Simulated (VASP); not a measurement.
Computed with MS2 meta-GGA, VASP's PBE PAW potentials (set 64) (plane waves; VASP 6.6.1).

VASP ran on this input.

INCAR:
```
ALGO = Normal
EDIFF = 1E-6
EDIFFG = -0.01
ENCUT = 520
IBRION = 2
ISIF = 3
ISMEAR = 0
LASPH = T
LCHARG = F
LMIXTAU = T
LREAL = F
LWAVE = F
METAGGA = MS2
NELM = 100
NSW = 60
PREC = Accurate
SIGMA = 0.05
SYSTEM = LiH
```

File KPOINTS:
```
Automatic mesh
0
gamma
 10 10 10
0 0 0
```

**POSCAR**
```
LiH
1
   -0.0000000000     1.9754264987     1.9754264987
    1.9754264987     0.0000000000     1.9754264987
    1.9754264987     1.9754264987     0.0000000000
Li H
1 1
Direct
  0.0000000000   0.0000000000   0.0000000000
  0.5000000000   0.5000000000   0.5000000000
```

POTCAR, in this order: Li_sv H (PBE.64 set). Program: vasp_std.

Output of the run:

### OSZICAR
```
       N       E                     dE             d eps       ncg     rms          rms(c)
DAV:   1    -0.366781684141E+01   -0.36678E+01   -0.13230E+03   570   0.566E+02
DAV:   2    -0.879115623881E+01   -0.51233E+01   -0.51233E+01   756   0.649E+01
DAV:   3    -0.888885073969E+01   -0.97695E-01   -0.97695E-01   678   0.913E+00
DAV:   4    -0.889026883184E+01   -0.14181E-02   -0.14181E-02   738   0.845E-01
DAV:   5    -0.889027249076E+01   -0.36589E-05   -0.36589E-05   678   0.397E-02    0.274E+00
DAV:   6    -0.712452112328E+01    0.17658E+01   -0.51458E-01   642   0.784E+00    0.162E+00
DAV:   7    -0.725418555627E+01   -0.12966E+00   -0.77566E-01   582   0.628E+00    0.660E-01
DAV:   8    -0.738924408574E+01   -0.13506E+00   -0.52222E-01   624   0.556E+00    0.337E-01
DAV:   9    -0.737287284779E+01    0.16371E-01   -0.19526E-02   648   0.173E+00    0.385E-01
DAV:  10    -0.748364791709E+01   -0.11078E+00   -0.16405E-01   564   0.490E+00    0.203E-01
DAV:  11    -0.739762946357E+01    0.86018E-01   -0.16471E-01   564   0.424E+00    0.326E-01
DAV:  12    -0.740158909936E+01   -0.39596E-02   -0.17411E-02   564   0.131E+00    0.125E-01
DAV:  13    -0.740076609306E+01    0.82301E-03   -0.89376E-04   570   0.341E-01    0.653E-02
DAV:  14    -0.740156464740E+01   -0.79855E-03   -0.15946E-03   564   0.362E-01    0.280E-02
DAV:  15    -0.740078424474E+01    0.78040E-03   -0.93377E-04   564   0.340E-01    0.825E-03
DAV:  16    -0.740080367708E+01   -0.19432E-04   -0.50963E-05   636   0.841E-02    0.627E-03
DAV:  17    -0.740080535998E+01   -0.16829E-05   -0.65318E-06   636   0.329E-02    0.271E-03
DAV:  18    -0.740080866226E+01   -0.33023E-05   -0.11790E-06   714   0.121E-02    0.184E-03
DAV:  19    -0.740081198777E+01   -0.33255E-05   -0.39920E-07   612   0.833E-03    0.942E-04
DAV:  20    -0.740081218807E+01   -0.20031E-06   -0.21308E-07   564   0.601E-03
   1 F= -.74008122E+01 E0= -.74008122E+01  d E =-.740081E+01
       N       E                     dE             d eps       ncg     rms          rms(c)
DAV:   1    -0.740088125079E+01   -0.69263E-04   -0.49498E-04   942   0.205E-01    0.424E-02
DAV:   2    -0.740086301543E+01    0.18235E-04   -0.32241E-05   576   0.705E-02    0.244E-02
DAV:   3    -0.740086179071E+01    0.12247E-05   -0.16817E-05   564   0.453E-02    0.159E-03
DAV:   4    -0.740086069800E+01    0.10927E-05   -0.10756E-05   636   0.307E-02    0.175E-03
DAV:   5    -0.740085978356E+01    0.91443E-06   -0.24381E-07   612   0.617E-03
   2 F= -.74008598E+01 E0= -.74008598E+01  d E =-.475955E-04
       N       E                     dE             d eps       ncg     rms          rms(c)
DAV:   1    -0.740106097470E+01   -0.20028E-03   -0.40846E-03   948   0.588E-01    0.122E-01
DAV:   2    -0.740091991487E+01    0.14106E-03   -0.27544E-04   576   0.204E-01    0.693E-02
DAV:   3    -0.740099655429E+01   -0.76639E-04   -0.13599E-04   564   0.133E-01    0.497E-03
DAV:   4    -0.740092974065E+01    0.66814E-04   -0.85048E-05   618   0.864E-02    0.413E-03
DAV:   5    -0.740092825838E+01    0.14823E-05   -0.27435E-06   666   0.212E-02    0.173E-03
DAV:   6    -0.740092944621E+01   -0.11878E-05   -0.83233E-07   582   0.114E-02    0.117E-03
DAV:   7    -0.740093306435E+01   -0.36181E-05   -0.28715E-07   564   0.583E-03    0.479E-04
DAV:   8    -0.740093237513E+01    0.68922E-06   -0.11602E-07   372   0.304E-03
   3 F= -.74009324E+01 E0= -.74009324E+01  d E =-.120187E-03
```

OUTCAR:
```
------------------------ aborting loop because EDIFF is reached ----------------------------------------
  FORCE on cell =-STRESS in cart. coord.  units (eV):
  Direction    XX          YY          ZZ          XY          YZ          ZX
  --------------------------------------------------------------------------------------
  Total       -0.0046733     -0.0046733     -0.0046733      0.0000000      0.0000000     -0.0000000
  in kB       -0.4896523     -0.4896523     -0.4896523      0.0000000      0.0000000     -0.0000000
  external PRESSURE =      -0.4896523 kB  Pullay stress =       0.0000000 kB
  volume of cell :       15.29
      direct lattice vectors                 reciprocal lattice vectors
     0.000000000  1.970027314  1.970027314    -0.253803588  0.253803588  0.253803588
     1.970027314 -0.000000000  1.970027314     0.253803588 -0.253803588  0.253803588
     1.970027314  1.970027314 -0.000000000     0.253803588  0.253803588 -0.253803588
  FREE ENERGIE OF THE ION-ELECTRON SYSTEM (eV)
  ---------------------------------------------------
  free  energy   TOTEN  =        -7.4009323751 eV

  energy  without entropy=       -7.4009323751  energy(sigma->0) =       -7.40093238

 reached required accuracy - stopping structural energy minimisation
```
(Selected blocks of OUTCAR.)

CONTCAR:
```
LiH
   1.00000000000000
     0.0000000000000000    1.9700273137129187    1.9700273137129187
     1.9700273137129187   -0.0000000000000000    1.9700273137129187
     1.9700273137129187    1.9700273137129187   -0.0000000000000000
  Li              H
     1     1
Direct
     0.0000000000000000    0.0000000000000000    0.0000000000000000
     0.5000000000000000    0.5000000000000000    0.5000000000000000
```

The compound is LiH in the rock salt structure. This run relaxes it. Symmetry was kept, so distortions that lower it aren't found. The start is the result of an earlier pass.
